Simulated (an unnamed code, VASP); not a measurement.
# Cross-check of SnS2 between VASP and the unnamed code, part 2 of 2

Wanted: the spread between two codes on one cell, functional and k mesh. The cell is taken from a series of runs on this material, whose earlier steps may have relaxed, scaled, displaced or heated it; both programs get it as it stands.

VASP 6.6.1 and the unnamed code.

So far: The starting structure; the unnamed code: zone-centre phonons, PBE; VASP: zone-centre phonons, PBE.

## (3) VASP: zone-centre phonons, PBE (continued)

Level of this step: PBE; plane waves and PAW (Sn_d, S) (VASP).

Numbers of over 12 decimals in the logs are rounded to 6 here.

OUTCAR, selected parts (step 3):

```text
ion  position               nearest neighbor table
   1  0.333  0.666  0.333-   2 2.63   3 2.63   2 2.64   2 2.64   3 2.64   3 2.64
   2  0.667  0.334  0.387-   1 2.63   1 2.64   1 2.64
   3  0.667  0.334  0.279-   1 2.63   1 2.64   1 2.64

  LATTYP: Found a base centered orthorhombic cell.
 ALAT       =     3.6146835412
 B/A-ratio  =     1.7147302995
 C/A-ratio  =     8.2994817273

 Subroutine GETGRP returns: Found  4 space group operations
 (whereof  2 operations were pure point group operations)

The static configuration has the point symmetry C_1h.
 The point group associated with its full space group is C_2v.

 Found     25 irreducible k-points:

   k-points           NKPTS =     25   k-points in BZ     NKDIM =     25   number of bands    NBANDS=     19

   dimension x,y,z NGX =    28 NGY =   28 NGZ =  224
   dimension x,y,z NGXF=    56 NGYF=   56 NGZF=  448

   ENCUT  =  500.0 eV  36.75 Ry    6.06 a.u.   6.59  6.54 54.70*2*pi/ulx,y,z

   NELECT =      26.0000    total number of electrons

 k-points in reciprocal lattice and weights: Automatic mesh
   0.00000000  0.00000000  0.00000000       0.012
   0.11111111 -0.00000000  0.00000000       0.049
   0.22222222 -0.00000000  0.00000000       0.049
   0.33333333  0.00000000  0.00000000       0.049
   0.44444444 -0.00000000  0.00000000       0.049
   0.00000000  0.11111111  0.00000000       0.025
   0.11111111  0.11111111  0.00000000       0.049
   0.22222222  0.11111111  0.00000000       0.049
   0.33333333  0.11111111  0.00000000       0.049
[...]
0.00000000  0.44444444  0.00000000       0.025
   0.11111111  0.44444444  0.00000000       0.025

 average (electrostatic) potential at core
       1-111.0706       2 -94.7967       3 -94.7967

  Total        0.1145040      0.5978320     -0.0589317      0.0000000      0.0000000      0.0000000
  in kB        0.5458880      2.8501129     -0.2809518      0.0000000      0.0000000      0.0000000
  external PRESSURE =       1.0383497 kB  Pullay stress =       0.0000000 kB

  energy-cutoff  :      500.00
  volume of cell :      336.07
      direct lattice vectors                 reciprocal lattice vectors
     3.614683541  0.000000000  0.000000000     0.276649391  0.161336970  0.000000000
    -1.807341771  3.099103696  0.000000000     0.000000000  0.322673940  0.000000000
     0.000000000  0.000000000 30.000000000     0.000000000  0.000000000  0.033333333

 POSITION                                       TOTAL-FORCE (eV/Angst)
 -----------------------------------------------------------------------------------
      0.00000      2.06411     10.00000         0.000000      0.001035      0.000000
      1.80734      1.03402     11.61755         0.000000     -0.000518     -0.010298
      1.80734      1.03402      8.38245         0.000000     -0.000518      0.010298
 -----------------------------------------------------------------------------------
    total drift:                               -0.000000      0.000427      0.000052

 Eigenvectors and eigenvalues of the dynamical matrix
 ----------------------------------------------------

   1 f  =   10.523649 THz    66.122037 2PiTHz  351.031145 cm-1    43.522296 meV
             X         Y         Z           dx          dy          dz
      0.000000  2.064108 10.000000    -0.000000    0.005180   -0.000000
      1.807342  1.034015 11.617551     0.000000   -0.004802   -0.707081
      1.807342  1.034015  8.382449     0.000000   -0.004802    0.707081

   2 f  =   10.159646 THz    63.834940 2PiTHz  338.889320 cm-1    42.016902 meV
             X         Y         Z           dx          dy          dz
      0.000000  2.064108 10.000000    -0.000000    0.000000    0.591828
      1.807342  1.034015 11.617551     0.000000   -0.003851   -0.569961
      1.807342  1.034015  8.382449     0.000000    0.003851   -0.569961

   3 f  =    5.623144 THz    35.331258 2PiTHz  187.567907 cm-1    23.255446 meV
             X         Y         Z           dx          dy          dz
      0.000000  2.064108 10.000000     0.000000   -0.592431    0.000000
      1.807342  1.034015 11.617551    -0.000000    0.569628   -0.006039
      1.807342  1.034015  8.382449    -0.000000    0.569628    0.006039

   4 f  =    5.547304 THz    34.854739 2PiTHz  185.038147 cm-1    22.941796 meV
             X         Y         Z           dx          dy          dz
      0.000000  2.064108 10.000000     0.592208    0.000000   -0.000000
      1.807342  1.034015 11.617551    -0.569776   -0.000000    0.000000
      1.807342  1.034015  8.382449    -0.569776   -0.000000   -0.000000

   5 f/i=    0.000234 THz     0.001471 2PiTHz    0.007811 cm-1     0.000968 meV
             X         Y         Z           dx          dy          dz
      0.000000  2.064108 10.000000     0.805785   -0.000000    0.000000
      1.807342  1.034015 11.617551     0.418754   -0.000000    0.000000
      1.807342  1.034015  8.382449     0.418754   -0.000000    0.000000

   6 f/i=    0.002172 THz     0.013646 2PiTHz    0.072444 cm-1     0.008982 meV
             X         Y         Z           dx          dy          dz
      0.000000  2.064108 10.000000     0.000000    0.805604    0.000000
      1.807342  1.034015 11.617551     0.000000    0.418928    0.000106
      1.807342  1.034015  8.382449     0.000000    0.418928   -0.000106

   7 f/i=    0.004845 THz     0.030444 2PiTHz    0.161621 cm-1     0.020038 meV
             X         Y         Z           dx          dy          dz
      0.000000  2.064108 10.000000     0.000000    0.000000   -0.806059
      1.807342  1.034015 11.617551     0.000000   -0.000331   -0.418490
      1.807342  1.034015  8.382449     0.000000    0.000331   -0.418490

   8 f/i=    3.461896 THz    21.751734 2PiTHz  115.476419 cm-1    14.317245 meV
             X         Y         Z           dx          dy          dz
      0.000000  2.064108 10.000000    -0.000000    0.000000    0.002846
      1.807342  1.034015 11.617551    -0.000000    0.707096   -0.003300
      1.807342  1.034015  8.382449     0.000000   -0.707096   -0.003300

   9 f/i=    3.590500 THz    22.559779 2PiTHz  119.766202 cm-1    14.849110 meV
             X         Y         Z           dx          dy          dz
      0.000000  2.064108 10.000000     0.000000   -0.000000    0.000000
      1.807342  1.034015 11.617551     0.707107    0.000000    0.000000
      1.807342  1.034015  8.382449    -0.707107   -0.000000    0.000000

 ELASTIC MODULI CONTR FROM IONIC RELAXATION (kBar)
 Direction    XX          YY          ZZ          XY          YZ          ZX
 --------------------------------------------------------------------------------
 XX          -4.8586     -2.9398    -37.9181     -0.0000     -0.0000     -0.0000
 YY          -2.9398     -6.3446    -40.3442     -0.0000     -0.0000     -0.0000
 ZZ         -37.9181    -40.3442   -362.2453     -0.0000     -0.0000     -0.0000
 XY          -0.0000     -0.0000     -0.0000     -0.3385      0.0000      0.0000
 YZ          -0.0000     -0.0000     -0.0000      0.0000     -0.0066     -0.0000
 ZX          -0.0000     -0.0000     -0.0000      0.0000     -0.0000      0.0000
 --------------------------------------------------------------------------------
```

The gap is read on the k-mesh alone, so it is an upper bound where the band edges lie off the mesh. Energies printed during the response cycles are not total energies of the cell.

## (4) Differences

Known differences besides the potentials themselves: fixed occupations in the unnamed code, narrow Gaussian smearing in VASP; the unnamed code cuts the interaction across the vacuum, VASP repeats the sheet with a dipole correction; the cutoff is 420 eV in the unnamed code and 500 eV in VASP. Total energies have different zeros and are not compared.

The two programs side by side:

```csv
quantity,unnamed code,VASP,difference
"optical mode 1 (imaginary, printed as negative) (cm⁻¹)",-118.0,-119.8,+1.8
"optical mode 2 (imaginary, printed as negative) (cm⁻¹)",-113.4,-115.5,+2.1
optical mode 3 (cm⁻¹),186.0,185.0,+0.51 %
optical mode 4 (cm⁻¹),188.5,187.6,+0.51 %
optical mode 5 (cm⁻¹),338.9,338.9,+0.01 %
optical mode 6 (cm⁻¹),351.3,351.0,+0.07 %
```

Modes are paired by rising frequency and degeneracy, not by their patterns, so a pair may still set unlike modes beside each other.

## (5) Outcome

* r.m.s. difference of the optical zone-centre modes, each program's sorted by frequency (zone-centre phonons, PBE): 1.2 cm⁻¹
* difference in optical mode 3 (zone-centre phonons, PBE): +0.5 %

**Reading.** The r.m.s. difference of the optical zone-centre modes, each program's sorted by frequency is 1.2 cm⁻¹ (zone-centre phonons, PBE). Among the rows given in per cent, the largest difference of the zone-centre phonons, PBE pair is in optical mode 3, +0.5 %. How closely two codes agree says nothing of how well the functional describes the real material.

What the underlying runs cost (DFPT phonons, PBE, SnS2, 3 atoms, k-mesh 9×9×1), on shared hosts:

| program | cutoff | hardware | wall time |
| --- | --- | --- | --- |
| VASP | 500 eV | 2 MPI ranks of Intel Xeon Platinum 8375C at 2.90GHz (Ice Lake) | not given |
| unnamed code | 420 eV | 4 threads of Arm Neoverse V1 | 35 s |

[Lines on the potential files, build, host, timing and source positions are cut from VASP's logs without a mark.]

[Logs are printed without paths, hosts, clocks, repeated set-up lines and the standing remarks that a program may print on its own settings, such as how far it seeks lower states.]

[Hosts, paths, dates, database ids (printed as entryN), source tags and the programs' standing remarks are cut or masked in the printed files.]
